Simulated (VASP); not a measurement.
Computed with LDA (Ceperley-Alder, Perdew-Zunger), VASP's LDA PAW potentials (set 64) (plane waves; VASP 6.6.1).

Input for VASP

INCAR:
```
LREAL = .FALSE.
LWAVE = .FALSE.
SIGMA = 0.1   # width (eV)
NELM = 100   # most electronic steps
EDIFF = 1E-7   # SCF stop (eV)
PREC = Accurate
LCHARG = .FALSE.
SYSTEM = HgSe
LMAXMIX = 6
ISMEAR = 1   # Methfessel-Paxton
LASPH = .TRUE.   # aspherical one-centre terms
ALGO = Normal   # blocked Davidson
ENCUT = 520   # plane-wave cut-off (eV)
ISIF = 2
```

### POSCAR
```
HgSe
1
    0.0000000000     3.0092908297     3.0092908297
    3.0092908297     0.0000000000     3.0092908297
    3.0092908297     3.0092908297     0.0000000000
Hg Se
1 1
Direct
  0.0000000000   0.0000000000   0.0000000000
  0.2500000000   0.2500000000   0.2500000000
```

### KPOINTS
```
K-points
0
gamma
 10 10 10
0 0 0
```

POTCAR, in this order: Hg Se (LDA.64 set). Program: vasp_std.

Problem. What will the output report for the number of irreducible k-points (NKPTS), largest plane-wave count, number of space-group operations, FFT grid (NGX, NGY, NGZ)?

Solution. 
```json
{
  "number of irreducible k-points (NKPTS)": "47",
  "largest_plane_wave_count": "1479",
  "number_of_space_group_operations": "24",
  "FFT grid (NGX, NGY, NGZ)": "32 × 32 × 32"
}
```

The compound is HgSe in the zinc blende structure. This cell is one point of a volume scan, at 0.97 of the reference volume.
